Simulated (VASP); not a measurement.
# Mesh, vacuum, cutoff and functional for Cr(110), part 2 of 6

Wanted: the error that each setting leaves in the work function or ionisation potential of Cr(110).

VASP 6.6.1, plane waves and PAW; the level of theory is named at each step.

So far, highest filled level below the vacuum (eV): step 2 (the base run) 5.01.

### 3. Another mesh, mesh points along a 4, k-mesh 4×4×1

Level of this step: PBEsol, spin-polarised from a ferromagnetic start; plane waves and PAW (Cr) (VASP).

The mesh decides how well the Fermi level or the band edge is found.

Contents of INCAR:

```
SYSTEM = Cr
PREC = Normal
ENCUT = 350
EDIFF = 1E-06
NELM = 120
ISMEAR = 1
SIGMA = 0.1
LREAL = .FALSE.
ALGO = Normal
GGA = PS
NBANDS = 44
ISPIN = 2
MAGMOM = 3 3 3 3 3 3 3
LASPH = .TRUE.
LMAXMIX = 4
LORBIT = 11
LWAVE = .FALSE.
LCHARG = .FALSE.
KPAR = 2
NCORE = 2
IDIPOL = 3
LDIPOL = .TRUE.
DIPOL = 0.5 0.5 0.5
LVHAR = .TRUE.
LVACPOTAV = .TRUE.
```

Contents of POSCAR:

```
Cr
1.0
    2.0364675298     -1.4400000000      0.0000000000
    2.0364675298      1.4400000000      0.0000000000
    0.0000000000      0.0000000000     30.2188051789
Cr
7
Direct
    0.0000000000      0.0000000000      0.2978277912
    0.5000000000      0.5000000000      0.3652185275
    0.0000000000      0.0000000000      0.4326092637
    0.5000000000      0.5000000000      0.5000000000
    0.0000000000      0.0000000000      0.5673907363
    0.5000000000      0.5000000000      0.6347814725
    0.0000000000      0.0000000000      0.7021722088
```

Contents of KPOINTS:

```
Automatic mesh
0
Gamma
4 4 1
0 0 0
```

The projector-augmented-wave data sets are Cr (PBE family, release 64).

Started as:

```
mpirun -np 4 vasp_std
```

The program printed:

```text
[banner, memory and clock lines left out]
running    4 mpi-ranks, on    1 nodes
 distrk:  each k-point on    2 cores,    2 groups
 distr:  one band on    2 cores,    1 groups

 POSCAR found type information on POSCAR Cr
 POSCAR found :  1 types and       7 ions
 [... a notice as in an earlier step ...]

 LDA part: xc-table for (Slater+PW92), standard interpolation
 POSCAR, INCAR and KPOINTS ok, starting setup
 FFT: planning ... GRIDC
 FFT: planning ... GRID_SOFT
 FFT: planning ... GRID
 WAVECAR not read
 entering main loop
       N       E                     dE             d eps       ncg     rms          rms(c)
DAV:   1     0.298442809856E+03    0.29844E+03   -0.12428E+04  1232   0.733E+02
DAV:   2    -0.467736263948E+02   -0.34522E+03   -0.31112E+03  1232   0.215E+02
DAV:   3    -0.716704245804E+02   -0.24897E+02   -0.21579E+02  1308   0.829E+01
DAV:   4    -0.727121643310E+02   -0.10417E+01   -0.98507E+00  1352   0.195E+01
DAV:   5    -0.727362533561E+02   -0.24089E-01   -0.24052E-01  1428   0.266E+00    0.387E+01
DAV:   6    -0.176603439779E+03   -0.10387E+03   -0.19510E+02  2112   0.154E+02    0.990E+01
DAV:   7    -0.554265060955E+02    0.12118E+03   -0.13325E+02  1944   0.831E+01    0.277E+01
DAV:   8    -0.109417835354E+03   -0.53991E+02   -0.99111E+01  2080   0.118E+02    0.738E+01
DAV:   9    -0.646886995681E+02    0.44729E+02   -0.43642E+01  1848   0.642E+01    0.331E+01
DAV:  10    -0.583900140901E+02    0.62987E+01   -0.31996E+01  2132   0.494E+01    0.202E+01
DAV:  11    -0.574041486684E+02    0.98587E+00   -0.93815E+00  1840   0.207E+01    0.153E+01
DAV:  12    -0.564906993110E+02    0.91345E+00   -0.28124E+00  1504   0.128E+01    0.142E+01
DAV:  13    -0.563983876597E+02    0.92312E-01   -0.16826E-01  1512   0.440E+00    0.138E+01
DAV:  14    -0.564974411003E+02   -0.99053E-01   -0.31754E-02  1404   0.165E+00    0.140E+01
DAV:  15    -0.573818666079E+02   -0.88443E+00   -0.25442E-01  1832   0.478E+00    0.137E+01
DAV:  16    -0.596921484891E+02   -0.23103E+01   -0.19102E+00  1756   0.164E+01    0.109E+01
DAV:  17    -0.599577180094E+02   -0.26557E+00   -0.61251E-01  1724   0.634E+00    0.115E+01
DAV:  18    -0.589545113509E+02    0.10032E+01   -0.63607E-01  1420   0.424E+00    0.143E+01
DAV:  19    -0.579631467932E+02    0.99136E+00   -0.37257E-01  1532   0.617E+00    0.103E+01
DAV:  20    -0.596293560633E+02   -0.16662E+01   -0.49916E-01  1436   0.502E+00    0.957E+00
DAV:  21    -0.608148115612E+02   -0.11855E+01   -0.90324E-01  1700   0.619E+00    0.616E+00
DAV:  22    -0.610350980859E+02   -0.22029E+00   -0.15511E-01  1484   0.269E+00    0.555E+00
DAV:  23    -0.620264274456E+02   -0.99133E+00   -0.23177E-01  1816   0.267E+00    0.410E+00
DAV:  24    -0.638169964904E+02   -0.17906E+01   -0.60512E-01  1536   0.412E+00    0.294E+00
DAV:  25    -0.647939676250E+02   -0.97697E+00   -0.30418E-01  1376   0.245E+00    0.197E+00
DAV:  26    -0.654128416047E+02   -0.61887E+00   -0.16194E-01  1444   0.180E+00    0.244E+00
DAV:  27    -0.654348949669E+02   -0.22053E-01   -0.15233E-02  1624   0.899E-01    0.236E+00
DAV:  28    -0.660207653929E+02   -0.58587E+00   -0.20332E-01  1744   0.243E+00    0.259E+00
DAV:  29    -0.657222080985E+02    0.29856E+00   -0.23009E-02  1376   0.827E-01    0.262E+00
DAV:  30    -0.655433941362E+02    0.17881E+00   -0.31676E-03  1524   0.393E-01    0.260E+00
[...]
DAV:  51    -0.684227544791E+02   -0.10675E-02   -0.87756E-04  1736   0.233E-01    0.105E-01
DAV:  52    -0.684229005242E+02   -0.14605E-03   -0.15598E-04  1720   0.983E-02    0.964E-02
DAV:  53    -0.684228039624E+02    0.96562E-04   -0.39103E-04  1812   0.148E-01    0.716E-02
DAV:  54    -0.684228525394E+02   -0.48577E-04   -0.62177E-05  1624   0.678E-02    0.415E-02
DAV:  55    -0.684228739550E+02   -0.21416E-04   -0.29626E-05  1836   0.393E-02    0.264E-02
DAV:  56    -0.684227806819E+02    0.93273E-04   -0.15564E-05  1692   0.339E-02    0.187E-02
DAV:  57    -0.684228567975E+02   -0.76116E-04   -0.87937E-06  1396   0.213E-02    0.650E-03
DAV:  58    -0.684229041014E+02   -0.47304E-04   -0.24842E-06  1152   0.115E-02    0.440E-03
DAV:  59    -0.684229115100E+02   -0.74085E-05   -0.20799E-06  1024   0.112E-02    0.515E-03
DAV:  60    -0.684229160750E+02   -0.45651E-05   -0.15986E-06  1072   0.685E-03    0.770E-03
DAV:  61    -0.684229182962E+02   -0.22212E-05   -0.12207E-06   872   0.105E-02    0.252E-03
DAV:  62    -0.684229191759E+02   -0.87969E-06   -0.26218E-07   768   0.285E-03
 [... a notice as in an earlier step ...]

   1 F= -.68422919E+02 E0= -.68422528E+02  d E =-.117270E-02  mag=    -0.0013
```

Elapsed: 42 s, on 4 MPI ranks of AMD EPYC 9R45, shared host; peak memory 0.58 GiB; 2.7 min of CPU time.

From OUTCAR (step 3):

```text
The static configuration has the point symmetry D_2h.

 Found      7 irreducible k-points:

   k-points           NKPTS =      7   k-points in BZ     NKDIM =      7   number of bands    NBANDS=     44

   NELECT =      42.0000    total number of electrons

 E-fermi :   0.9749

 spin component 1
 k-point     1 :       0.0000    0.0000    0.0000
  band No.  band energies     occupation
    ...
     18       0.0532      1.00000
     19       0.0760      1.00000
     20       0.1966      1.00000
     21       0.5029      1.00000
     22       0.5367      1.00000
     23       1.1023     -0.03512
     24       1.2288     -0.00097
     25       1.6997     -0.00000
     26       1.7121     -0.00000
     27       1.7746     -0.00000
    ...

 k-point     2 :       0.2500    0.0000    0.0000
  band No.  band energies     occupation
    ...
     17      -0.3821      1.00000
     18      -0.3044      1.00000
     19      -0.2647      1.00000
     20      -0.0676      1.00000
     21      -0.0611      1.00000
     22       1.2967     -0.00003
     23       1.3002     -0.00002
     24       1.6117     -0.00000
     25       1.6231     -0.00000
     26       1.6818     -0.00000
    ...

 k-point     3 :       0.5000    0.0000    0.0000
  band No.  band energies     occupation
    ...
     14      -1.1404      1.00000
     15      -0.4461      1.00000
     16      -0.2163      1.00000
     17       0.0976      1.00000
     18       0.6363      1.00001
     19       1.0116      0.21188
     20       1.6393     -0.00000
     21       1.8319     -0.00000
     22       1.8744     -0.00000
     23       1.9131     -0.00000
    ...

 k-point     4 :       0.2500    0.2500    0.0000
  band No.  band energies     occupation
    ...
     19       0.5146      1.00000
     20       0.5783      1.00000
     21       0.6162      1.00000
     22       0.6521      1.00002
     23       0.6792      1.00012
     24       0.9962      0.32435
     25       1.1220     -0.02894
     26       1.2227     -0.00128
     27       1.3115     -0.00001
     28       1.3267     -0.00000
    ...

  Total       -9.2997072    -13.6536492    -13.1473870      0.0000000      0.0000000      0.0000000
  in kB      -84.0683635   -123.4275348   -118.8509787      0.0000000      0.0000000      0.0000000
  external PRESSURE =    -108.7822923 kB  Pullay stress =       0.0000000 kB

 POSITION                                       TOTAL-FORCE (eV/Angst)
 -----------------------------------------------------------------------------------
      0.00000      0.00000      9.00000        -0.000000      0.000000      1.458266
      2.03647      0.00000     11.03647        -0.000000      0.000000     -0.507726
      0.00000      0.00000     13.07294         0.000000      0.000000     -0.149210
      2.03647      0.00000     15.10940         0.000000      0.000000      0.000000
      0.00000      0.00000     17.14587         0.000000      0.000000      0.149210
      2.03647      0.00000     19.18234         0.000000      0.000000      0.507726
      0.00000      0.00000     21.21881         0.000000      0.000000     -1.458266
 -----------------------------------------------------------------------------------
    total drift:                                0.000000      0.000000      0.000000

  FREE ENERGIE OF THE ION-ELECTRON SYSTEM (eV)
  ---------------------------------------------------
  free  energy   TOTEN  =       -68.4229191759 eV

  energy  without entropy=      -68.4217464736  energy(sigma->0) =      -68.42252828

 vacuum level on the upper side and lower side of the slab         5.666         5.666

 total charge
# of ion       s       p       d       tot
------------------------------------------
    1        0.522   0.498   4.335   5.355
    2        0.540   0.671   4.402   5.612
    3        0.540   0.677   4.403   5.619
    4        0.541   0.670   4.406   5.616
    5        0.540   0.677   4.403   5.619
    6        0.540   0.671   4.402   5.612
    7        0.522   0.498   4.335   5.355
--------------------------------------------------
tot          3.742   4.360  30.686  38.789

 magnetization (x)
# of ion       s       p       d       tot
------------------------------------------
    1       -0.000   0.000  -0.001  -0.001
    2        0.000  -0.000   0.000   0.000
    3        0.000  -0.000   0.000   0.000
    4       -0.000  -0.000  -0.000  -0.000
    5        0.000  -0.000   0.000   0.000
    6        0.000  -0.000   0.000   0.000
    7       -0.000   0.000  -0.001  -0.001
--------------------------------------------------
tot         -0.000  -0.000  -0.001  -0.001

[... 7 parts as in an earlier step ...]

[... 10 further parts left out ...]
```

Numbers from this step:

* electronic cycles: 62
* free energy (TOTEN): -68.4229 eV
* energy at zero smearing: -68.4225 eV
* Fermi energy: 0.9749 eV
* moment of the cell, from the last line of the log: 0 μB
* vacuum levels: 5.666, 5.666 eV
* work functions of the upper and lower face: 4.691, 4.691 eV
* highest filled level below the vacuum: 4.691 eV

Force by atom:

```csv
atom,x (eV/Å),y (eV/Å),z (eV/Å),size
Cr1,0.00,0.00,1.46,1.46
Cr2,0.00,0.00,-0.51,0.51
Cr3,0.00,0.00,-0.15,0.15
Cr4,0.00,0.00,0.00,0.00
Cr5,0.00,0.00,0.15,0.15
Cr6,0.00,0.00,0.51,0.51
Cr7,0.00,0.00,-1.46,1.46
```

Against the base run its depth below the vacuum changes by -0.32 eV and the energy by +7.7 meV an atom.

### 4. Another mesh, mesh points along a 7, k-mesh 7×7×1

Edit INCAR of step 3 so:

```diff
@@ -18,4 +18,3 @@
 LCHARG = .FALSE.
-KPAR = 2
-NCORE = 2
+KPAR = 4
 IDIPOL = 3
```

POSCAR is that of step 3.

Contents of KPOINTS:

```
Automatic mesh
0
Gamma
7 7 1
0 0 0
```

Started as:

```
mpirun -np 4 vasp_std
```

The program printed:

```text
[banner, memory and clock lines left out]
running    4 mpi-ranks, on    1 nodes
[...]
[... a notice as in an earlier step ...]

 LDA part: xc-table for (Slater+PW92), standard interpolation
 POSCAR, INCAR and KPOINTS ok, starting setup
[...]
entering main loop
       N       E                     dE             d eps       ncg     rms          rms(c)
DAV:   1     0.297031366510E+03    0.29703E+03   -0.12568E+04  2816   0.734E+02
DAV:   2    -0.470293150638E+02   -0.34406E+03   -0.30987E+03  2820   0.215E+02
DAV:   3    -0.718633132081E+02   -0.24834E+02   -0.21548E+02  3000   0.827E+01
DAV:   4    -0.729306788124E+02   -0.10674E+01   -0.10064E+01  3104   0.197E+01
[...]
DAV:  57    -0.684708942512E+02   -0.73231E-04   -0.70991E-05  4248   0.651E-02    0.225E-02
DAV:  58    -0.684709093048E+02   -0.15054E-04   -0.32844E-05  4476   0.426E-02    0.837E-03
DAV:  59    -0.684709094150E+02   -0.11022E-06   -0.97555E-06  3368   0.207E-02
 [... a notice as in an earlier step ...]

   1 F= -.68470909E+02 E0= -.68471768E+02  d E =0.257658E-02  mag=     0.0040
```

Wall time 68 s (4 MPI ranks); peak memory 0.89 GiB.

From OUTCAR (step 4):

```text
  Total      -12.3189440    -13.6132527    -10.1604735      0.0000000      0.0000000      0.0000000
  in kB     -111.3619427   -123.0623553    -91.8495987      0.0000000      0.0000000      0.0000000
  external PRESSURE =    -108.7579656 kB  Pullay stress =       0.0000000 kB

 POSITION                                       TOTAL-FORCE (eV/Angst)
 -----------------------------------------------------------------------------------
      0.00000      0.00000      9.00000         0.000000      0.000000      1.133170
      2.03647      0.00000     11.03647        -0.000000      0.000000     -0.493532
      0.00000      0.00000     13.07294         0.000000      0.000000      0.059747
      2.03647      0.00000     15.10940         0.000000      0.000000      0.000000
      0.00000      0.00000     17.14587         0.000000      0.000000     -0.059747
      2.03647      0.00000     19.18234        -0.000000      0.000000      0.493532
      0.00000      0.00000     21.21881        -0.000000      0.000000     -1.133170
 -----------------------------------------------------------------------------------
    total drift:                                0.000000     -0.000000      0.000000

  FREE ENERGIE OF THE ION-ELECTRON SYSTEM (eV)
  ---------------------------------------------------
  free  energy   TOTEN  =       -68.4709094150 eV

  energy  without entropy=      -68.4734859943  energy(sigma->0) =      -68.47176827

 magnetization (x)
# of ion       s       p       d       tot
------------------------------------------
    1        0.000   0.000   0.000   0.001
    2       -0.000  -0.000  -0.000  -0.000
    3       -0.000  -0.000  -0.000  -0.000
    4        0.000   0.000   0.000   0.000
    5       -0.000  -0.000  -0.000  -0.000
    6       -0.000  -0.000  -0.000  -0.000
    7        0.000   0.000   0.000   0.001
--------------------------------------------------
tot          0.000   0.000   0.001   0.001

[... 1 part as in an earlier step ...]

[... 2 further parts left out ...]
[key lines of the parts left out:]
E-fermi :   0.7928
```

Against the base run its depth below the vacuum changes by -0.04 eV and the energy by +0.6 meV an atom.

### 5. Another mesh, mesh points along a 16, k-mesh 16×16×1

INCAR is that of step 4.

POSCAR is that of step 4.

Contents of KPOINTS:

```
Automatic mesh
0
Gamma
16 16 1
0 0 0
```

Started as:

```
mpirun -np 4 vasp_std
```

The program printed:

```text
[... set-up lines as in an earlier step ...]
 entering main loop
       N       E                     dE             d eps       ncg     rms          rms(c)
DAV:   1     0.298052243841E+03    0.29805E+03   -0.12527E+04 12880   0.734E+02
DAV:   2    -0.473045274350E+02   -0.34536E+03   -0.31230E+03 12852   0.215E+02
DAV:   3    -0.718748529661E+02   -0.24570E+02   -0.21308E+02 13868   0.823E+01
DAV:   4    -0.729323418310E+02   -0.10575E+01   -0.10006E+01 13920   0.197E+01
[...]
DAV:  53    -0.684947081766E+02   -0.32154E-05   -0.65993E-07  8280   0.698E-03    0.817E-04
DAV:  54    -0.684947096832E+02   -0.15066E-05   -0.12631E-07  7692   0.164E-03    0.870E-04
DAV:  55    -0.684947099065E+02   -0.22330E-06   -0.50704E-08  7484   0.180E-03
 [... a notice as in an earlier step ...]

   1 F= -.68494710E+02 E0= -.68493370E+02  d E =-.401907E-02  mag=    -0.0002
```

Elapsed: 3.9 min, on 4 MPI ranks; peak memory 1.8 GiB.

OUTCAR, selected parts (step 5):

```text
  Total      -13.3050263    -12.7329474    -10.5034848      0.0000000      0.0000000      0.0000000
  in kB     -120.2760212   -115.1044885    -94.9503848      0.0000000      0.0000000      0.0000000
  external PRESSURE =    -110.1102982 kB  Pullay stress =       0.0000000 kB

 POSITION                                       TOTAL-FORCE (eV/Angst)
 -----------------------------------------------------------------------------------
      0.00000      0.00000      9.00000        -0.000000      0.000000      1.148413
      2.03647      0.00000     11.03647         0.000000      0.000000     -0.446078
      0.00000      0.00000     13.07294        -0.000000      0.000000      0.007474
      2.03647      0.00000     15.10940        -0.000000      0.000000      0.000000
      0.00000      0.00000     17.14587        -0.000000      0.000000     -0.007474
      2.03647      0.00000     19.18234         0.000000      0.000000      0.446078
      0.00000      0.00000     21.21881         0.000000      0.000000     -1.148413
 -----------------------------------------------------------------------------------
    total drift:                                0.000000     -0.000000      0.000000

  FREE ENERGIE OF THE ION-ELECTRON SYSTEM (eV)
  ---------------------------------------------------
  free  energy   TOTEN  =       -68.4947099065 eV

  energy  without entropy=      -68.4906908355  energy(sigma->0) =      -68.49337022

 magnetization (x)
# of ion       s       p       d       tot
------------------------------------------
    1        0.000   0.000   0.000   0.000
    2       -0.000  -0.000   0.000   0.000
    3       -0.000  -0.000   0.000   0.000
    4       -0.000  -0.000   0.000   0.000
    5       -0.000  -0.000   0.000   0.000
    6       -0.000  -0.000   0.000   0.000
    7        0.000   0.000   0.000   0.000
--------------------------------------------------
tot          0.000   0.000   0.000   0.000

[... 1 part as in an earlier step ...]

[... 2 further parts left out ...]
[key lines of the parts left out:]
E-fermi :   0.8203
```

Against the base run its depth below the vacuum changes by -0.06 eV and the energy by -2.4 meV an atom.

### 6. The series together

Times are for 4 MPI ranks of AMD EPYC 9R45, shared host. Results by setting:

```csv
no.,mesh points along a,highest filled level below the vacuum (eV),energy at zero smearing less the lowest (eV),time,memory (GiB)
1,4,4.691,0.07084,42 s,0.58
2,7,4.974,0.02160,68 s,0.89
3,16,4.954,0,3.9 min,1.8
```

[end of part 2 of 6]

[Lines on the potential files, build, host, timing and source positions are cut from VASP's logs without a mark.]

[Logs are printed without paths, hosts, clocks, repeated set-up lines and the standing remarks that a program may print on its own settings, such as how far it seeks lower states.]

[Hosts, paths, dates, database ids (printed as entryN), source tags and the programs' standing remarks are cut or masked in the printed files.]

[In band tables of VASP the shares of atoms and orbitals are scaled to a sum of 1 inside the atoms' spheres.]

[Runs that stopped without an error message from VASP are left out.]
